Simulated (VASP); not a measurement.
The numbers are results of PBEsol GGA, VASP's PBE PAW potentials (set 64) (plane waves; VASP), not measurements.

VASP input:

INCAR:
```
! general
SYSTEM             =InP
PREC               =Accurate
ENCUT              =500   ! plane-wave cut-off (eV)
LREAL              =.FALSE.   ! projection in real space or not
LASPH              =.TRUE.   ! aspherical one-centre terms

! electronic loop
EDIFF              =1E-6   ! SCF stop (eV)
NELM               =100   ! most electronic steps
ALGO               =Normal   ! blocked Davidson
LMAXMIX            =4   ! l cut-off of mixed one-centre charges

! smearing
ISMEAR             =0
SIGMA              =0.05   ! width (eV)

! functional
GGA                =PS   ! PBEsol

! ions
IBRION             =2
NSW                =30   ! most ionic steps
ISIF               =3   ! ions, shape and volume
EDIFFG             =-0.01

! output
LWAVE              =.FALSE.
LCHARG             =.FALSE.

! other
LATTICE_CONSTRAINTS=.FALSE. .FALSE. .TRUE.
```

### POSCAR
```
InP
1.0
  6.0216664198   0.0000000000   0.0000000000
  0.0000000000   4.2935416199   0.0000000000
  0.0000000000   0.0000000000   4.0860288389
In P
2 2
direct
  0.9962265292   0.0000000000   0.0000000000
  0.4962265292   0.5000000000   0.5000000000
  0.2537734708   0.0000000000   0.5000000000
  0.7537734708   0.5000000000   0.0000000000
```

File KPOINTS:
```
Regular mesh
0
gamma
4 5 5
```

POTCAR, in this order: In_d P (PBE.64 set). Program: vasp_std.

What VASP printed:

### OUTCAR
```
 ion  position               nearest neighbor table
   1  0.996  0.000  0.000-   3 2.56   3 2.56   4 2.60   4 2.60
   2  0.496  0.500  0.500-   4 2.56   4 2.56   3 2.60   3 2.60
   3  0.254  0.000  0.500-   1 2.56   1 2.56   2 2.60   2 2.60
   4  0.754  0.500  0.000-   2 2.56   2 2.56   1 2.60   1 2.60
  LATTYP: Found a simple orthorhombic cell.
 ALAT       =     4.0860288389
 B/A-ratio  =     1.0507859316
 C/A-ratio  =     1.4737209788
 Subroutine PRICEL returns following result:
  LATTYP: Found a body centered orthorhombic cell.
 ALAT       =     4.0860288389
 B/A-ratio  =     1.0507859316
 C/A-ratio  =     1.4737209788
 Subroutine GETGRP returns: Found  4 space group operations
The static configuration has the point symmetry C_2v.
The dynamic configuration has the point symmetry C_2v.
 Subroutine INISYM returns: Found  4 space group operations
 Subroutine IBZKPT returns following result:
 Found     27 irreducible k-points:

 Following reciprocal coordinates:
            Coordinates               Weight
  0.000000  0.000000  0.000000      1.000000
  0.250000  0.000000  0.000000      2.000000
...
```

### OSZICAR
```
       N       E                     dE             d eps       ncg     rms          rms(c)
DAV:   1     0.288829959302E+03    0.28883E+03   -0.16344E+04  1188   0.179E+03
DAV:   2     0.107648175617E+02   -0.27807E+03   -0.27349E+03  1206   0.412E+02
DAV:   3    -0.177960425230E+02   -0.28561E+02   -0.28198E+02  1480   0.148E+02
DAV:   4    -0.189366956137E+02   -0.11407E+01   -0.11387E+01  1400   0.316E+01
DAV:   5    -0.190000055904E+02   -0.63310E-01   -0.63303E-01  1878   0.651E+00    0.721E+00
DAV:   6    -0.182742925016E+02    0.72571E+00   -0.16624E+00  1632   0.186E+01    0.410E+00
DAV:   7    -0.182248962342E+02    0.49396E-01   -0.54850E-01  1884   0.493E+00    0.149E+00
DAV:   8    -0.182181688606E+02    0.67274E-02   -0.68709E-02  1712   0.315E+00    0.497E-01
DAV:   9    -0.182176253374E+02    0.54352E-03   -0.12682E-02  1668   0.171E+00    0.189E-01
DAV:  10    -0.182175729489E+02    0.52389E-04   -0.11823E-03  1804   0.443E-01    0.117E-01
DAV:  11    -0.182176368628E+02   -0.63914E-04   -0.36217E-04  1764   0.153E-01    0.701E-02
DAV:  12    -0.182176363073E+02    0.55553E-06   -0.21238E-05  1370   0.361E-02    0.256E-02
DAV:  13    -0.182176378779E+02   -0.15706E-05   -0.33860E-06  1170   0.107E-02    0.840E-03
DAV:  14    -0.182176375506E+02    0.32725E-06   -0.11037E-06   870   0.681E-03
   1 F= -.18217638E+02 E0= -.18217594E+02  d E =-.182176E+02
```

### OUTCAR
```
------------------------ aborting loop because EDIFF is reached ----------------------------------------
  FORCE on cell =-STRESS in cart. coord.  units (eV):
  Direction    XX          YY          ZZ          XY          YZ          ZX
  --------------------------------------------------------------------------------------
  Total       -2.0360032     -2.7514210      0.0103813      0.0000000      0.0000000      0.0000000
  in kB      -30.8784320    -41.7286012      0.1574445      0.0000000      0.0000000      0.0000000
  external PRESSURE =     -24.1498629 kB  Pullay stress =       0.0000000 kB
  volume of cell :      105.64
      direct lattice vectors                 reciprocal lattice vectors
     6.021666420  0.000000000  0.000000000     0.166066987  0.000000000  0.000000000
     0.000000000  4.293541620  0.000000000     0.000000000  0.232907955  0.000000000
     0.000000000  0.000000000  4.086028839     0.000000000  0.000000000  0.244736403
  FREE ENERGIE OF THE ION-ELECTRON SYSTEM (eV)
  ---------------------------------------------------
  free  energy   TOTEN  =       -18.2176375506 eV

  energy  without entropy=      -18.2175507669  energy(sigma->0) =      -18.21759416

 reached required accuracy - stopping structural energy minimisation
```
(Selected blocks of OUTCAR.)

File OUTCAR:
```
 val. band max:        4.7699331367   @ k =   0.0000   0.0000   0.0000

 cond. band min:       4.9067531507   @ k =   0.0000   0.0000   0.0000


 Fermi energy:         4.8383431484

 k-point     1 :       0.0000    0.0000    0.0000
  band No.  band energies     occupation
      1      -9.6411      2.00000
      2      -9.4875      2.00000
      3      -9.4819      2.00000
      4      -9.4782      2.00000
      5      -9.4006      2.00000
      6      -9.3926      2.00000
      7      -9.3845      2.00000
      8      -9.3522      2.00000
      9      -9.3513      2.00000
     10      -9.3233      2.00000
     11      -6.6395      2.00000
     12      -4.4730      2.00000
     13      -1.0965      2.00000
     14       2.2142      2.00000
     15       2.7083      2.00000
     16       4.4654      2.00000
     17       4.5033      2.00000
     18       4.7699      1.94700
     19       4.9068      0.05300
     20       6.1482      0.00000
     21       7.0516      0.00000
     22       8.3354      0.00000

 k-point     2 :       0.2500    0.0000    0.0000
  band No.  band energies     occupation
      1      -9.6216      2.00000
      2      -9.5140      2.00000
      3      -9.4704      2.00000
      4      -9.4650      2.00000
      5      -9.4129      2.00000
      6      -9.3987      2.00000
      7      -9.3859      2.00000
      8      -9.3569      2.00000
      9      -9.3472      2.00000
     10      -9.3274      2.00000
     11      -6.4223      2.00000
     12      -4.9809      2.00000
     13      -0.3516      2.00000
     14       2.4439      2.00000
     15       2.8977      2.00000
     16       2.9265      2.00000
     17       3.9546      2.00000
     18       4.3248      2.00000
     19       6.3515      0.00000
     20       6.4377      0.00000
     21       7.3124      0.00000
     22       8.0462      0.00000

 k-point     3 :       0.5000    0.0000    0.0000
  band No.  band energies     occupation
      1      -9.5711      2.00000
...
```

Unless said otherwise, spin-orbit coupling is left out, though it shifts the bands of the heavy elements here.

The compound is InP in the zinc blende structure. This cell is a (110) film, stretched by roughly 3 % along both in-plane axes (the first two) and free to relax along the third. The two strains aren't quite equal: the ratio of the in-plane edges is below the √2 of cubic zinc blende.
